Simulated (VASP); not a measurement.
Level of theory: PBE GGA, VASP's PBE PAW potentials (set 64) (plane waves; VASP).

A VASP calculation is set up with these files.

KPOINTS:
```
Automatic mesh
0
Gamma
3 3 3
0 0 0
```

File POSCAR:
```
Mg2Sn
4.7076020
  0.0000000000   0.7071067180   0.7071067180
  0.7071067180   0.0000000000   0.7071067180
  0.7071067180   0.7071067180   0.0000000000
Mg Sn
2 1
Direct
  0.2500000000   0.2500000000   0.2500000000
  0.7500000000   0.7500000000   0.7500000000
  0.0000000000   0.0000000000   0.0000000000
```

### INCAR
```
! general
SYSTEM  = Mg2Sn
PREC    = Accurate
ENCUT   = 300   ! plane-wave cut-off (eV)
LREAL   = .False.   ! projection in real space or not
LASPH   = .True.

! electronic loop
EDIFF   = 1E-6   ! SCF stop (eV)
NELM    = 100   ! most electronic steps
ALGO    = Normal   ! blocked Davidson
LMAXMIX = 4   ! l cut-off of mixed one-centre charges

! smearing
ISMEAR  = 0   ! Gaussian
SIGMA   = 0.272   ! width (eV)

! functional
GGA     = PE   ! PBE

! ions
ISIF    = 2   ! forces and stress, cell fixed

! output
LWAVE   = .False.
LCHARG  = .False.
```

POTCAR, in this order: Mg Sn_d (PBE.64 set). Program: vasp_std.

Q: What will the output report for the number of irreducible k-points (NKPTS), largest plane-wave count, number of space-group operations, FFT grid (NGX, NGY, NGZ)?

A: 
| Property | Value |
|---|---|
| number of irreducible k-points (NKPTS) | 4 |
| largest plane-wave count | 893 |
| number of space-group operations | 48 |
| FFT grid (NGX, NGY, NGZ) | 28 × 28 × 28 |

The structure comes from a computed database's Mg2Sn entry; how it stands against other phases isn't given here. The cell was scaled from that entry's and not relaxed at this level, so its lattice constant is not an equilibrium value. The k-mesh is coarse (spacing up to 0.54 per Å, 2π included), so energies and stresses from this run may not be converged in it; the set-up counts in the table are not quantities that converge with the mesh. The run is one of a series of settings (KPOINTS 3×3×3 Γ-centred mesh against the base run), some of them coarse on purpose.
